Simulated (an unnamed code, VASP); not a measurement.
## One calculation of Ir2PdBr2, two programs

```
Br Ir Pd
1.0
     0.00000    3.97186    0.00000
     3.97186    0.00000    0.00000
     1.98593    1.98593   -6.32719
Br Ir Pd
2 2 1
Direct
  0.35230 0.35230 0.29540
  0.64770 0.64770 0.70460
  0.75000 0.25000 0.50000
  0.25000 0.75000 0.50000
  0.00000 0.00000 0.00000
```

The cell was built by a generator and needn't be a form met in nature.

Alike in both runs: task single point; functional PBE; k mesh 5 × 5 × 5; no spin polarisation.

```csv
,VASP,unnamed code
version,VASP 6.6.1,unnamed code
potentials or method,"VASP PAW PBE potentials, release 64 (Br, Ir, Pd)",PAW plane waves
plane-wave cutoff (eV),520,420
occupations,"methfessel-paxton of order 1, width 0.0372 eV","cold, width 0.0372 eV"
valence electrons in the cell,42,66
```

```tsv
	VASP	unnamed code	unnamed code less VASP
gap on the k mesh at the Fermi level (eV)	none	none	-
pressure (GPa)	19.8	19.2	-0.61
largest component of the traceless stress (GPa)	0.41	0.35	-0.063
rms of the force components (eV/Å)	2.195	2.137	-0.0578
```

Atom by atom the forces differ by 0.058 eV/Å (rms over components). A gap of «none» marks a metal or a gap that the smearing closes. The two sets of potentials don't hold the same shells in valence.

Caveats: so large a pressure means that the cell lies far from this level's equilibrium, or that cutoff or potentials fall short (VASP); forces of over 1 eV/Å show positions far from the minimum, so gaps and moduli don't describe the material at rest. Spin-orbit coupling is left out, which matters for the levels of Ir.

Time and hardware:

- unnamed code: 3.5 s of wall time on 1 thread of an Intel Xeon Platinum 8488C (Sapphire Rapids), started by `dft run input.yaml --threads 1 --pin off --max-ram 2560MiB --backend cpu --events-out ev --progress --plain --runs-dir out`.

Each time is that of a single run on a host shared with other jobs, which can slow it. A run may also have computed things that aren't shown. The unnamed code was a development build.
